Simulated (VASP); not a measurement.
An input for the unnamed code (written as the equivalent of a VASP run, and not itself run):

Unnamed-code input:
```yaml
crystal:
  lattice:
    - [1.7780134, -3.0796096, 0.0000000]
    - [1.7780134, 3.0796096, 0.0000000]
    - [0.0000000, 0.0000000, 6.2519893]
  atoms:
    - { symbol: Ti, position: [0.0000000, 1.0000000, 1.0000000] }
    - { symbol: Se, position: [0.3333330, 0.6666670, 0.2432195] }
    - { symbol: Se, position: [0.6666670, 0.3333330, 0.7567805] }
kpoints:
  mp_grid: { grid: [9, 9, 5] }
hamiltonian:
  xc: r2scan
  pseudopotentials: { kind: paw }
scf:
  occupations: { method: methfessel_paxton, width: 0.1 }
  max_iter: 100
relax:
  max_steps: 60
  f_tol: 0.02
  cell: {}
output: { forces: true, stress: true, eigenvalues: true }
```

Question: Write the VASP files for the same calculation (r2SCAN).

Answer: Several could match; the one computed here: 
POSCAR:
```
TiSe2
1
    1.7780133818    -3.0796095852    -0.0000000000
    1.7780133818     3.0796095852     0.0000000000
    0.0000000000    -0.0000000000     6.2519892790
Ti Se
1 2
Direct
  0.0000000000   1.0000000000   1.0000000000
  0.3333330000   0.6666670000   0.2432195125
  0.6666670000   0.3333330000   0.7567804875
```

File KPOINTS:
```
Automatic mesh
0
Gamma
9 9 5
0 0 0
```

INCAR:
```
SYSTEM = TiSe2
PREC = Accurate
ENCUT = 400
EDIFF = 1E-6
NELM = 100
ALGO = Normal
LREAL = .FALSE.
LASPH = .TRUE.
ISMEAR = 1
SIGMA = 0.1
METAGGA = R2SCAN
LMIXTAU = .TRUE.
LMAXMIX = 4
LWAVE = .FALSE.
LCHARG = .FALSE.
IBRION = 2
ISIF = 3
NSW = 60
EDIFFG = -0.02
```

POTCAR, in this order: Ti_sv Se (PBE.64 set). Program: vasp_std.

Limits of the translation: each code has its own PAW files, so the cut-off isn't converted (ENCUT is set for VASP's; basis.ecutwfc is left out, and the unnamed code then takes the one that its files recommend); the unnamed code stops its SCF on the density residual and VASP on the energy change (EDIFF).

The compound is TiSe2 in the 1T layered structure. This run relaxes it. Symmetry was kept, so distortions that lower it aren't found. The start is the result of an earlier pass.
